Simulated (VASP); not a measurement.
Calculation: LDA (Ceperley-Alder, Perdew-Zunger), VASP's LDA PAW potentials (set 64) (plane waves; VASP).

Gaps are without spin-orbit coupling.

* **volume per atom**: 14.51 Å³/atom
* **band gap (over mesh and band path)**: 0.44 eV
* **smallest direct gap (over mesh and band path)**: 0.74 eV

Task: Which relaxed crystal gives these values?
A. ZrO2, P4_2/nmc (137)
B. AgCl, Fm-3m (225)
C. LiCoS2, R3m (160)
D. SnO2, P4_2/mnm (136)

Result: C, LiCoS2, R3m (160)
